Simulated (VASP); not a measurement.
Computed with PBE GGA, VASP's PBE PAW potentials (set 64) (plane waves; VASP 6.6.1).

A VASP calculation is set up with these files.

### INCAR
```
ALGO = Normal
EDIFF = 1E-6
ENCUT = 500
GGA = PE
ICHARG = 11
ISMEAR = 0
LASPH = .True.
LCHARG = .False.
LMAXMIX = 4
LREAL = .False.
LWAVE = .False.
NELM = 100
PREC = Accurate
SIGMA = 0.05
SYSTEM = Zr2SN2
```

**KPOINTS**
```
k-points along high-symmetry lines
10
Line-mode
Reciprocal
  0.000000   0.000000   0.000000 ! GAMMA
  0.500000   0.000000   0.000000 ! M

  0.500000   0.000000   0.000000 ! M
  0.333333   0.333333   0.000000 ! K

  0.333333   0.333333   0.000000 ! K
  0.000000   0.000000   0.000000 ! GAMMA

  0.000000   0.000000   0.000000 ! GAMMA
  0.000000   0.000000   0.500000 ! A

  0.000000   0.000000   0.500000 ! A
  0.500000   0.000000   0.500000 ! L

  0.500000   0.000000   0.500000 ! L
  0.333333   0.333333   0.500000 ! H

  0.333333   0.333333   0.500000 ! H
  0.000000   0.000000   0.500000 ! A

  0.500000   0.000000   0.500000 ! L
  0.500000   0.000000   0.000000 ! M

  0.333333   0.333333   0.500000 ! H
  0.333333   0.333333   0.000000 ! K
```

### POSCAR
```
Zr2SN2
1
    3.6268148687    -0.0000000000     0.0000000000
   -1.8134074344     3.1409133918     0.0000000000
    0.0000000000     0.0000000000     6.4503732618
Zr S N
2 1 2
Direct
  0.6666670000   0.3333330000   0.2959969305
  0.3333330000   0.6666670000   0.7040030695
  0.0000000000   0.0000000000   0.0000000000
  0.3333330000   0.6666670000   0.3652675721
  0.6666670000   0.3333330000   0.6347324279
```

POTCAR, in this order: Zr_sv S N (PBE.64 set). Program: vasp_std. Read from the step before: CHGCAR.

The resulting files:

**OUTCAR**
```
 ion  position               nearest neighbor table
   1  0.667  0.333  0.296-   4 2.14   4 2.14   4 2.14   5 2.18   3 2.83   3 2.83   3 2.83   2 3.36
                             2 3.36   2 3.36
   2  0.333  0.667  0.704-   5 2.14   5 2.14   5 2.14   4 2.18   3 2.83   3 2.83   3 2.83   1 3.36
                             1 3.36   1 3.36
   3  0.000  0.000  0.000-   1 2.83   2 2.83   2 2.83   1 2.83   1 2.83   2 2.83
   4  0.333  0.667  0.365-   1 2.14   1 2.14   1 2.14   2 2.18
   5  0.667  0.333  0.635-   2 2.14   2 2.14   2 2.14   1 2.18
  LATTYP: Found a hexagonal cell.
 ALAT       =     3.6268148687
 C/A-ratio  =     1.7785228900
 Subroutine PRICEL returns:
 Original cell was already a primitive cell.
 Subroutine GETGRP returns: Found 12 space group operations
The static configuration has the point symmetry D_3d.
The dynamic configuration has the point symmetry D_3d.
 Subroutine INISYM returns: Found 12 space group operations
   k-points           NKPTS =     90   k-points in BZ     NKDIM =     90   number of bands    NBANDS=     24
   number of dos      NEDOS =    301   number of ions     NIONS =      5
   total plane-waves  NPLWV =  37632
   dimension x,y,z NGX =    28 NGY =   28 NGZ =   48
   dimension x,y,z NGXF=    56 NGYF=   56 NGZF=   96
   ions per type =               2   1   2
   PREC   = accura    normal or accurate (medium, high low for compatibility)
   ISTART =      0    job   : 0-new  1-cont  2-samecut
   ICHARG =     11    charge: 1-file 2-atom 10-const
   ISPIN  =      1    spin polarized calculation?
   LNONCOLLINEAR =      F non collinear calculations
   LSORBIT =      F    spin-orbit coupling
   INIWAV =      1    electr: 0-lowe 1-rand  2-diag
   ENCUT  =  500.0 eV  36.75 Ry    6.06 a.u.   6.61  6.61 11.76*2*pi/ulx,y,z
   NELM   =    100;   NELMIN=  2; NELMDL= -5     # of ELM steps
   EDIFF  = 0.1E-05   stopping-criterion for ELM
   LREAL  =      F    real-space projection
   NLSPLINE    = F    spline interpolate recip. space projectors
   LMAXMIX     =    4 max onsite mixed and CHGCAR
   VOSKOWN=      0    Vosko Wilk Nusair interpolation
   EDIFFG = 0.1E-04   stopping-criterion for IOM
   NSW    =      0    number of steps for IOM
   NBLOCK =      1;   KBLOCK =      1    inner block; outer block
...
```

**OSZICAR**
```
       N       E                     dE             d eps       ncg     rms          rms(c)
DAV:   1     0.333133592544E+03    0.33313E+03   -0.21374E+04  4320   0.158E+03
DAV:   2    -0.138617016594E+02   -0.34700E+03   -0.34310E+03  5176   0.424E+02
DAV:   3    -0.444345626700E+02   -0.30573E+02   -0.30087E+02  8072   0.975E+01
DAV:   4    -0.457218793377E+02   -0.12873E+01   -0.12864E+01  5640   0.202E+01
DAV:   5    -0.457890660017E+02   -0.67187E-01   -0.67185E-01  6840   0.320E+00
DAV:   6    -0.457897552893E+02   -0.68929E-03   -0.68928E-03  5712   0.418E-01
DAV:   7    -0.457897667837E+02   -0.11494E-04   -0.11494E-04  6808   0.502E-02
DAV:   8    -0.457897669634E+02   -0.17965E-06   -0.17965E-06  5128   0.671E-03
   1 F= -.45789767E+02 E0= -.45789767E+02  d E =-.127975E-12
```

OUTCAR:
```
 val. band max:        8.1989548979   @ k =   0.0000   0.0000   0.0000

 cond. band min:       8.8008511551   @ k =   0.3333   0.3333   0.0000



 k-point     1 :       0.0000    0.0000    0.0000
  band No.  band energies     occupation
      1     -40.7405      2.00000
      2     -40.6894      2.00000
      3     -19.0825      2.00000
      4     -18.7006      2.00000
      5     -18.7005      2.00000
      6     -18.6223      2.00000
      7     -18.6223      2.00000
      8     -18.6196      2.00000
      9      -6.2761      2.00000
     10      -5.2907      2.00000
     11      -4.0322      2.00000
     12       3.7532      2.00000
     13       3.7532      2.00000
     14       4.0414      2.00000
     15       4.0895      2.00000
     16       4.1279      2.00000
     17       4.1279      2.00000
     18       7.2393      2.00000
     19       7.2394      2.00000
     20       8.1990      2.00000
     21       9.9499      0.00000
     22       9.9500      0.00000
     23      10.3350      0.00000
     24      11.8099      0.00000

 k-point     2 :       0.0556    0.0000    0.0000
  band No.  band energies     occupation
      1     -40.7393      2.00000
      2     -40.6890      2.00000
      3     -19.0802      2.00000
      4     -18.7174      2.00000
      5     -18.7037      2.00000
      6     -18.6326      2.00000
      7     -18.6240      2.00000
      8     -18.6161      2.00000
      9      -6.2393      2.00000
     10      -5.2699      2.00000
     11      -4.0341      2.00000
     12       3.4912      2.00000
     13       3.7758      2.00000
     14       4.0578      2.00000
     15       4.1518      2.00000
     16       4.1798      2.00000
     17       4.3422      2.00000
     18       7.0784      2.00000
     19       7.1804      2.00000
     20       8.1097      2.00000
     21      10.0251      0.00000
     22      10.0626      0.00000
     23      10.4077      0.00000
     24      11.7677      0.00000

...
```

The density is held fixed in this step, so its total energy and stress have no physical meaning.

The structure comes from a computed database's Zr2SN2 entry (P-3m1); how it stands against other phases isn't given here. It was relaxed first.
